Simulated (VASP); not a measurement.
Here is the system:

```
Sb
1.0
    3.59644    -2.06622    -0.06553
    3.59644     2.06622    -0.06553
    2.47127     0.00000     3.33179
Sb
2
Direct
  0.24906   0.24906   0.24906
  0.75094   0.75094   0.75094
```

The numbers are results of LDA (Ceperley-Alder, Perdew-Zunger), VASP's LDA PAW potentials (set 64) (plane waves; VASP), not measurements. Settings: 500 eV cut-off, 11×11×11 Γ-centred mesh, first-order Methfessel-Paxton smearing of 0.10 eV, potentials Sb.

Energy and stress use the plane-wave basis of the starting cell.

**Question.** The ions, cell shape and volume at an external pressure of 20.0 GPa are relaxed. What does this cell relax into?

**Answer.** 
```
Sb
1.0
    3.52381    -2.00956    -0.05514
    3.52381     2.00956    -0.05514
    2.42948     0.00000     3.24903
Sb
2
Cartesian
  2.37146   0.00000   0.78541
  7.10564   0.00000   2.35335
```
Space group R-3m (166), at a tolerance of 0.03 Å.

**Question.** How do energy and volume change from the first to the last step?

**Answer.** The energy (σ→0) changes by +166.1 meV/atom and the volume by -7.2 %, in 11 ionic steps.

This is antimony set up in the a7 structure. In both cells the atoms lie almost exactly at 1/4 and 3/4 of the body diagonal, so the layering of a7 has practically vanished and the lattice is a slightly distorted simple cubic one. The starting cell is already compressed, at about 10 GPa, so the changes above aren't those from zero pressure. This run relaxes it under an external pressure of 20 GPa, where real antimony has left the a7 structure for another phase; the result isn't the stable phase. Symmetry was kept, so distortions that lower it aren't found.
